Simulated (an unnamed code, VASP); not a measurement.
# Cross-check of Pt16S (Pt(111)-(2x2)-S, hcp site) between VASP and the unnamed code, part 2 of 2

Aim: how closely do two programs agree when they are given the same cell, functional and k mesh? The cell is taken from a series of runs on this material, whose earlier steps may have relaxed, scaled, displaced or heated it; both programs get it as it stands.

VASP 6.6.1 and the unnamed code.

So far: The starting structure; VASP: single point, PBE.

## 3. The unnamed code: single point, PBE

Level of this step: the unnamed code beside VASP: Kohn-Sham DFT, plane waves, PBE (unnamed code).

The unnamed code runs on its default PAW (the set named soft_2) files.

The same cell, functional, mesh and smearing now go to the unnamed code, which takes its cutoff from its data sets.

Contents of input.yaml:

```yaml
crystal:
  lattice:
    - [5.5437171645, 0.0, 0.0]
    - [2.7718585823, 4.8009998959, 0.0]
    - [0.0, 0.0, 25.6549427156]
  atoms:
    - { symbol: Pt, position: [0.0, 0.0, 0.3313201707] }
    - { symbol: Pt, position: [0.0, 0.5, 0.3313201707] }
    - { symbol: Pt, position: [0.5, 0.0, 0.3313201707] }
    - { symbol: Pt, position: [0.5, 0.5, 0.3313201707] }
    - { symbol: Pt, position: [0.1666666667, 0.1666666667, 0.4195375984] }
    - { symbol: Pt, position: [0.1666666667, 0.6666666667, 0.4195375984] }
    - { symbol: Pt, position: [0.6666666667, 0.1666666667, 0.4195375984] }
    - { symbol: Pt, position: [0.6666666667, 0.6666666667, 0.4195375984] }
    - { symbol: Pt, position: [0.3333333333, 0.3333333333, 0.5089392465] }
    - { symbol: Pt, position: [0.3362870194, 0.8318564903, 0.5104331353] }
    - { symbol: Pt, position: [0.8318564903, 0.3362870194, 0.5104331353] }
    - { symbol: Pt, position: [0.8318564903, 0.8318564903, 0.5104331353] }
    - { symbol: Pt, position: [0.0, 0.0, 0.5988514357] }
    - { symbol: Pt, position: [-0.0070612246, 0.5035306123, 0.6037900401] }
    - { symbol: Pt, position: [0.5035306123, -0.0070612246, 0.6037900401] }
    - { symbol: Pt, position: [0.5035306123, 0.5035306123, 0.6037900401] }
    - { symbol: S, position: [0.3333333333, 0.3333333333, 0.6655586489] }
kpoints:
  mp_grid: { grid: [12, 12, 1] }
hamiltonian:
  xc: pbe
scf:
  occupations: { method: fermi_dirac, width: 0.05 }
  convergence: { dr2_threshold: 1.0e-09 }
  n_extra_bands: 33
efield:
  axis: 3
  dipole_correction: true
  ramp_position: 0.97
  ramp_width: 0.06
output:
  band_densities:
    - { e_range: [-0.2, 0] }
    - { e_range: [-0.7, 0] }
    - { e_range: [-1.5, 0] }
    - { e_range: [0, 0.2] }
    - { e_range: [0, 0.7] }
    - { e_range: [0, 1.5] }
    - { e_range: [-2.0, -1.8] }
    - { e_range: [-1.8, -1.6] }
    - { e_range: [-1.6, -1.4] }
    - { e_range: [-1.4, -1.2] }
    - { e_range: [-1.2, -1.0] }
    - { e_range: [-1.0, -0.8] }
    - { e_range: [-0.8, -0.6] }
    - { e_range: [-0.6, -0.4] }
    - { e_range: [-0.4, -0.2] }
    - { e_range: [0.2, 0.4] }
    - { e_range: [0.4, 0.6] }
    - { e_range: [0.6, 0.8] }
    - { e_range: [0.8, 1.0] }
    - { e_range: [1.0, 1.2] }
    - { e_range: [1.2, 1.4] }
    - { e_range: [1.4, 1.6] }
    - { e_range: [1.6, 1.8] }
    - { e_range: [1.8, 2.0] }
  band_residual_tolerance: 0.0001
  dos: { projected: true, e_range: [-5, 4] }
  write_potential: true
  write_density: true
  volumetric_format: npy
```

Started as:

```sh
> dft run input.yaml --threads 4 --pin off --max-ram 12288MiB --backend cpu --events-out ev --progress --plain --runs-dir out
```

Numbers of over 12 decimals in the logs are rounded to 6 here.

Log:

```text
scf.n_extra_bands = 33 over 147 filled bands (N_el = 294.0): the run solves 180 bands
Engine: dft, aarch64-unknown-linux-gnu
Pseudopotentials: kind: paw
Pseudopotential: Pt, paw, valence charge 18, recommended cutoff 420 eV (normal), Pt.paw
Pseudopotential: S, paw, valence charge 6, recommended cutoff 420 eV (normal), S.paw
Functional definition: PBE
  parameter kappa = 0.804
  parameter beta = 0.066725
  exchange = pbe_x(kappa = kappa, mu = beta*pi^2/3)
  correlation = pbe_c(beta = beta)
Crystal: 17 atoms, lattice volume = 682.816 Å³
Basis set: ecut = 420 eV, 13321 PW (Γ)
Bands: 180, of which v1, the nominal top of the filled ones, is band 147 counted from 1 (146 counted from 0)
Symmetry: 6 space group operations
Space group: P3m1 (ITA 156), of the structure as read, at distance tolerance 8.8e-5 Å
k-points: 19 of 144 (time reversal used)
Non-local potential: Pt, projectors of the file, l = 0: 3, l = 1: 2, l = 2: 2, l = 3: 1
Non-local potential: S, projectors of the file, l = 0: 2, l = 1: 2, l = 2: 2
PAW form: soft (Blöchl's): semilocal exchange-correlation on the pseudo side does not see the compensation charge
PAW one-centre angular grid: Pt, 590 points (default); XC on 64 Gauss nodes
PAW one-centre angular grid: S, 110 points (default); XC on 64 Gauss nodes
Initial density: superposition of atomic densities (neutral atoms: chi_scale 0, normalization atom), corrected by the library's trained network
Initial wavefunctions: pseudopotential atomic-orbital guess
Functional: x = pbe(κ = 0.804, μ = 0.219515), c = pbe(β = 0.066725)
SCF iter   1: F=—  HF=-201267.359992 eV  |F-HF|=—  |Δ(HF+E_count)|=         —  Δρ=9.23e-3  dr2=8.36e0  ethr=1.77e-3  p=0.027 e·Å  D=7.11e-3 V/Å  ΔV_dip=-0.18 eV  dr2_dipole=3.72e0  V_vac-E_F(+/−)=5.02/5.20 eV  ⟨swp⟩=7.6  Hψ=14461  notcnv=0  defer=249
efield: sawtooth ramp at fractional position 0.9700 (set: `efield.ramp_position`, or a place that a band, a saddle search or an elastic batch's reference lends), width 0.0600; the density the first Hamiltonian is built on has a dipole p = 0.027 e·Å; the dipole correction subtracts the counter field D = 7.11e-3 V/Å, which shifts the + side's vacuum level by -0.18 eV against the − side's; the planar-averaged density in the ramp window peaks in size at 1.1e-5 e/Å³
preconditioner: auto → LDOS  [metal: Δε(μ)=0.011 eV  Ē_g=7.871 eV  σ=0.050 eV  W_gap=0.06  n_scr=150 (ndim 8)  ℏωp=18.3 eV  f_vac=0.571  D(μ)=25.49/eV (n_scr^D=200)  β→1.0]
SCF iter   2: F=—  HF=-201267.268484 eV  |F-HF|=—  |Δ(HF+E_count)|=   9.15e-2  Δρ=3.59e-3  dr2=1.41e-1  ethr=1.77e-3  p=0.111 e·Å  D=2.95e-2 V/Å  ΔV_dip=-0.76 eV  dr2_dipole=2.14e-3  V_vac-E_F(+/−)=4.96/5.71 eV  ⟨swp⟩=1.0  Hψ=3933  notcnv=0  defer=336
SCF iter   3: F=—  HF=-201267.263823 eV  |F-HF|=—  |Δ(HF+E_count)|=   4.66e-3  Δρ=1.94e-3  dr2=1.04e-1  ethr=4.80e-5  p=0.097 e·Å  D=2.56e-2 V/Å  ΔV_dip=-0.66 eV  dr2_dipole=9.45e-3  V_vac-E_F(+/−)=4.95/5.61 eV  ⟨swp⟩=3.3  Hψ=6712  notcnv=0  defer=358
SCF iter   4: F=—  HF=-201267.253760 eV  |F-HF|=—  |Δ(HF+E_count)|=   1.01e-2  Δρ=8.10e-4  dr2=1.61e-2  ethr=3.55e-5  p=0.107 e·Å  D=2.82e-2 V/Å  ΔV_dip=-0.72 eV  dr2_dipole=2.46e-4  V_vac-E_F(+/−)=4.97/5.69 eV  ⟨swp⟩=2.0  Hψ=4788  notcnv=0  defer=358
SCF iter   5: F=—  HF=-201267.252898 eV  |F-HF|=—  |Δ(HF+E_count)|=   8.62e-4  Δρ=4.18e-4  dr2=4.85e-3  ethr=5.48e-6  p=0.105 e·Å  D=2.79e-2 V/Å  ΔV_dip=-0.72 eV  dr2_dipole=1.88e-5  V_vac-E_F(+/−)=4.97/5.69 eV  ⟨swp⟩=2.0  Hψ=4608  notcnv=0  defer=358
SCF iter   6: F=—  HF=-201267.252676 eV  |F-HF|=—  |Δ(HF+E_count)|=   2.23e-4  Δρ=1.99e-4  dr2=1.07e-3  ethr=1.65e-6  p=0.105 e·Å  D=2.79e-2 V/Å  ΔV_dip=-0.72 eV  dr2_dipole=5.39e-6  V_vac-E_F(+/−)=4.97/5.69 eV  ⟨swp⟩=1.9  Hψ=4240  notcnv=0  defer=358
SCF iter   7: F=—  HF=-201267.252673 eV  |F-HF|=—  |Δ(HF+E_count)|=   2.80e-6  Δρ=9.63e-5  dr2=1.44e-4  ethr=3.65e-7  p=0.106 e·Å  D=2.80e-2 V/Å  ΔV_dip=-0.72 eV  dr2_dipole=1.63e-7  V_vac-E_F(+/−)=4.97/5.69 eV  ⟨swp⟩=1.7  Hψ=3855  notcnv=0  defer=358
SCF iter   8: F=—  HF=-201267.252652 eV  |F-HF|=—  |Δ(HF+E_count)|=   2.07e-5  Δρ=4.04e-5  dr2=3.26e-5  ethr=4.90e-8  p=0.106 e·Å  D=2.80e-2 V/Å  ΔV_dip=-0.72 eV  dr2_dipole=6.22e-7  V_vac-E_F(+/−)=4.97/5.69 eV  ⟨swp⟩=1.9  Hψ=4195  notcnv=0  defer=358
SCF iter   9: F=—  HF=-201267.252656 eV  |F-HF|=—  |Δ(HF+E_count)|=   3.98e-6  Δρ=1.98e-5  dr2=5.80e-6  ethr=1.11e-8  p=0.106 e·Å  D=2.80e-2 V/Å  ΔV_dip=-0.72 eV  dr2_dipole=2.11e-8  V_vac-E_F(+/−)=4.97/5.69 eV  ⟨swp⟩=1.5  Hψ=3478  notcnv=0  defer=358
SCF iter  10: F=—  HF=-201267.252987 eV  |F-HF|=—  |Δ(HF+E_count)|=   3.31e-4  Δρ=8.27e-6  dr2=9.06e-7  ethr=1.97e-9  p=0.106 e·Å  D=2.80e-2 V/Å  ΔV_dip=-0.72 eV  dr2_dipole=2.34e-9  V_vac-E_F(+/−)=4.97/5.69 eV  ⟨swp⟩=1.8  Hψ=4201  notcnv=0  defer=358
[...]
k-point 1: bands = [... 143 lower, 5.3570, 5.3625, 5.4201, 5.4522, 5.4983, 5.4998, 5.6205, 5.6608, ... 29 higher]
  k-point 2: bands = [... 143 lower, 5.0819, 5.1646, 5.2294, 5.2694, 5.3340, 5.3810, 5.4560, 5.5298, ... 29 higher]
  k-point 18: bands = [... 143 lower, 4.7143, 4.7188, 4.7322, 4.7459, 4.7966, 4.8085, 4.8586, 4.9202, ... 29 higher]
--- Band densities, each state counted as filled ---
  window                                       electrons  max residual (eV)  cut levels
  e_range: [-0.2, 0]                            6.638889             4.2e-6           0
  e_range: [-0.7, 0]                           18.944444             4.2e-6           0
  e_range: [-1.5, 0]                           37.736111             4.2e-6           0
  e_range: [0, 0.2]                             4.972222             1.0e-5           0
  e_range: [0, 0.7]                            11.527778             4.7e-5           0
  e_range: [0, 1.5]                            15.861111             4.7e-5           0
  e_range: [-2, -1.8]                           3.833333             2.1e-6           0
  e_range: [-1.8, -1.6]                         3.972222             1.9e-6           0
  e_range: [-1.6, -1.4]                         5.402778             1.9e-6           0
  e_range: [-1.4, -1.2]                         5.722222             2.0e-6           0
  e_range: [-1.2, -1]                           4.819444             2.0e-6           0
  e_range: [-1, -0.8]                           4.000000             2.1e-6           0
  e_range: [-0.8, -0.6]                         4.208333             2.1e-6           0
  e_range: [-0.6, -0.4]                         5.347222             1.9e-6           0
  e_range: [-0.4, -0.2]                         4.361111             2.2e-6           0
  e_range: [0.2, 0.4]                           3.402778             1.3e-5           0
  e_range: [0.4, 0.6]                           2.305556             4.7e-5           0
  e_range: [0.6, 0.8]                           1.722222             3.4e-5           0
  e_range: [0.8, 1]                             0.611111             2.1e-5           0
  e_range: [1, 1.2]                             1.138889             1.0e-5           0
  e_range: [1.2, 1.4]                           0.833333             8.6e-6           0
  e_range: [1.4, 1.6]                           1.458333             1.0e-5           0
  e_range: [1.6, 1.8]                           0.847222             1.5e-5           0
  e_range: [1.8, 2]                             1.000000             2.2e-5           0
```

The job ended after 1.9 min (4 threads of Arm Neoverse V2, shared host; peak memory 3.9 GiB).

## 4. Side by side

Known differences besides the potentials themselves: the data sets hold 294 valence electrons in the unnamed code (on its default PAW (the set named soft_2) files) and 166 in VASP; the cutoff is 420 eV in the unnamed code and 400 eV in VASP. Total energies have different zeros and are not compared.

The two programs side by side:

```
                                   quantity  unnamed  VASP  difference
 work function, lower of the two faces (eV)    4.97  4.97       +0.01
work function, higher of the two faces (eV)    5.69  5.69        0.00
```

Where the cell holds vacuum, a pressure given here is an average over it and none of the material.

## 5. What came out

```
difference in work function, lower of the two faces (single point, PBE) : 0.0058 eV
```

In words: The difference in work function, lower of the two faces is 0.0058 eV (single point, PBE). The data sets hold unlike numbers of valence electrons (294 in the unnamed code and 166 in VASP), so part of the differences may come from the potentials. Such differences can come from data sets, numerical settings and the points named under the comparisons, not from the functional's error against experiment.

[Lines on the potential files, build, host, timing and source positions are cut from VASP's logs without a mark.]

[Logs are printed without paths, hosts, clocks, repeated set-up lines and the standing remarks that a program may print on its own settings, such as how far it seeks lower states.]

[Hosts, paths, dates, database ids (printed as entryN), source tags and the programs' standing remarks are cut or masked in the printed files.]

[VASP runs that did not converge can be left out without a line of their own.]
